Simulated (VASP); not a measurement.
OSZICAR of a VASP run on InN (relaxed from the wurtzite structure, space group P6_3mc):

### OSZICAR
```
       N       E                     dE             d eps       ncg     rms          rms(c)
DAV:   1     0.366776930346E+03    0.36678E+03   -0.20352E+04  2470   0.257E+03
DAV:   2     0.228265077086E+02   -0.34395E+03   -0.33535E+03  2560   0.520E+02
DAV:   3    -0.254885100759E+02   -0.48315E+02   -0.47483E+02  3386   0.196E+02
DAV:   4    -0.272081311324E+02   -0.17196E+01   -0.17132E+01  3022   0.392E+01
DAV:   5    -0.272603700454E+02   -0.52239E-01   -0.52226E-01  3224   0.654E+00    0.137E+01
DAV:   6    -0.231264020094E+02    0.41340E+01   -0.18020E+01  4208   0.600E+01    0.104E+01
DAV:   7    -0.232220482583E+02   -0.95646E-01   -0.20803E+00  2538   0.121E+01    0.324E+00
DAV:   8    -0.231805411869E+02    0.41507E-01   -0.22042E-01  3960   0.515E+00    0.172E+00
DAV:   9    -0.231655998994E+02    0.14941E-01   -0.52301E-02  4074   0.365E+00    0.440E-01
DAV:  10    -0.231634423952E+02    0.21575E-02   -0.84341E-03  3974   0.139E+00    0.177E-01
DAV:  11    -0.231638766698E+02   -0.43427E-03   -0.55238E-03  3946   0.742E-01    0.171E-01
DAV:  12    -0.231636141671E+02    0.26250E-03   -0.12293E-03  3812   0.451E-01    0.233E-02
DAV:  13    -0.231636254613E+02   -0.11294E-04   -0.94730E-05  2998   0.785E-02    0.120E-02
DAV:  14    -0.231636246307E+02    0.83065E-06   -0.23552E-06  2470   0.213E-02
   1 F= -.23163625E+02 E0= -.23163710E+02  d E =-.231636E+02
```

**Question.** Which electronic solver shows in the log?

**Answer.** It is blocked Davidson (ALGO = Normal, or the opening steps of other solvers). The INCAR had ALGO = Normal.

**Question.** Can the final energy be trusted as converged?

**Answer.** Self-consistency was reached. It stopped with EDIFF = 1E-6, NELM = 100, NSW = 40 and EDIFFG = -0.02 after 1 ionic step (PBEsol GGA, plane waves, VASP's PBE PAW potentials (set 64)).

The structure was generated: InN was put into the wurtzite type (P6_3mc), which is its known stable phase at ambient conditions. It was relaxed first.
